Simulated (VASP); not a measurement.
Consider the following.

```
CELL_PARAMETERS angstrom
      4.49125     0.00000     0.00000
      0.00000     4.49125     0.00000
      0.00000     0.00000     5.65935
ATOMIC_POSITIONS crystal
  As 0.50000 0.00000 0.23680
  As 0.00000 0.50000 0.76320
  Sb 0.00000 0.00000 0.00000
  Sb 0.50000 0.50000 0.00000
```

All values below come from PBE GGA, VASP's PBE PAW potentials (set 64) (plane waves; VASP). Settings: 300 eV cut-off, 4×4×3 Γ-centred mesh, Gaussian smearing of 0.27 eV, potentials As Sb.

Energy and stress use the plane-wave basis of the starting cell.

Task: The ions, cell shape and volume are relaxed. What does this cell relax into?

Result: 
```
CELL_PARAMETERS angstrom
      5.11965     0.00000     0.00000
      0.00000     5.11965     0.00000
      0.00000     0.00000     3.94049
ATOMIC_POSITIONS crystal
  As 0.50000 0.00000 0.32797
  As 0.00000 0.50000 0.67203
  Sb 0.00000 0.00000 0.00000
  Sb 0.50000 0.50000 0.00000
```
Space group P4/nmm (129), at a tolerance of 0.03 Å.

Task: How do energy and volume change from the first to the last step?

Result: The energy (σ→0) changes by -508.3 meV/atom and the volume by -9.5 %, in 37 ionic steps.

The structure was generated: SbAs was put into an ordered model structure, which need not be its known phase. This run relaxes it. Symmetry was kept, so distortions that lower it aren't found. The k-mesh is coarse (spacing up to 0.53 per Å, 2π included), so the numbers may not be converged in it. The run is one of a series of settings (EDIFFG = -0.01, IBRION = 2, ISIF = 3, NSW = 50 against the base run), some of them coarse on purpose.
